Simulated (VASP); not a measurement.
# GeNH₂Br: constrained RPA: how the levels kept from screening move one pair's Coulomb integrals

GeNH₂Br, molecule in box, 5 atoms in the cell. PBE, constrained RPA for the effective Coulomb interaction; PAW potentials N_GW, Ge_d_GW, Br_GW, H_GW (PBE set).

Room added around the molecule (Å): 8; Target states: HOMO and LUMO; Empty bands asked for: 347; Cutoff of the response function (eV): 80.

## Input

INCAR.step1:
```
ENCUT = 420
PREC = Accurate
ISMEAR = -1
SIGMA = 0.02
LASPH = T
EDIFF = 1E-7
GGA = PE
ALGO = Normal
NELM = 150
LWAVE = T
LCHARG = F
```

INCAR.step2, as INCAR.step1 but for:
```
- NELM = 150
+ NELM = 40
+ NELMIN = 12
+ NBANDS = 361
+ LOPTICS = T
```

INCAR.step3:
```
ENCUT = 420
PREC = Accurate
ISMEAR = -1
SIGMA = 0.02
LASPH = T
GGA = PE
ALGO = CRPA
NBANDS = 364
ENCUTGW = 80
PRECFOCK = Fast
LOCALIZED_BASIS = BLOCH
LWAVE = F
LCHARG = F
NTARGET_STATES = 14 15
```

INCAR.step4, as INCAR.step3 but for:
```
+ NCRPA_BANDS = 14 15
```

INCAR.step5 to INCAR.step6 change the same tag again: NCRPA_BANDS = 13 14 15 16, 12 13 14 15 16 17.

KPOINTS:
```
k-points
0
Gamma
  1 1 1
```

POSCAR:
```
GeH2BrN
1.0
   11.2000000000      0.0000000000      0.0000000000
    0.0000000000     10.1300000000      0.0000000000
    0.0000000000      0.0000000000     10.1700000000
N Ge Br H
1 1 1 2
Direct
    0.4323928600      0.5412882600      0.4412684400
    0.4410089200      0.3949407700      0.5430186900
    0.6429464300      0.4244077000      0.6068731600
    0.5002946500      0.6050592300      0.4265880100
    0.3570535700      0.5665399800      0.3931268400
```

Commands (each step's output is kept before the next begins):
```
cat potpaw_PBE.64/N_GW/POTCAR potpaw_PBE.64/Ge_d_GW/POTCAR potpaw_PBE.64/Br_GW/POTCAR potpaw_PBE.64/H_GW/POTCAR > POTCAR
cp INCAR.step1 INCAR
mpirun -np 4 vasp_std > vasp.out
cp INCAR.step2 INCAR
mpirun -np 4 vasp_std > vasp.out
cp INCAR.step3 INCAR
mpirun -np 4 vasp_std > vasp.out
rm WFULL*.tmp
cp INCAR.step4 INCAR
mpirun -np 4 vasp_std > vasp.out
rm WFULL*.tmp
cp INCAR.step5 INCAR
mpirun -np 4 vasp_std > vasp.out
rm WFULL*.tmp
cp INCAR.step6 INCAR
mpirun -np 4 vasp_std > vasp.out
```

## Result

- Smallest screened Coulomb mean in the table (eV): 6.30
- Largest (eV): 6.44

The same integrals with different levels kept from screening:

| Transitions left out of the screening | Number of target states | Screened Coulomb mean (eV) | Screened exchange between states (eV) | Bare exchange between states (eV) |
|---|---|---|---|---|
| nothing | 2 | 6.30 | 0.23 | 0.52 |
| HOMO and LUMO (bands 14 to 15) | 2 | 6.30 | 0.29 | 0.52 |
| HOMO-1 to LUMO+1 (bands 13 to 16) | 2 | 6.36 | 0.29 | 0.52 |
| HOMO-2 to LUMO+2 (bands 12 to 17) | 2 | 6.44 | 0.32 | 0.52 |

Target levels:

| Band | Energy (eV) | Occupation |
|---|---|---|
| 14 | -5.99 | 1.00 |
| 15 | -2.31 | 0.00 |

VASP 6.6.1 took 269 s on 4 cores (Intel Xeon Platinum 8259CL @ 2.50GHz (Skylake/Cascade Lake)), a shared host.
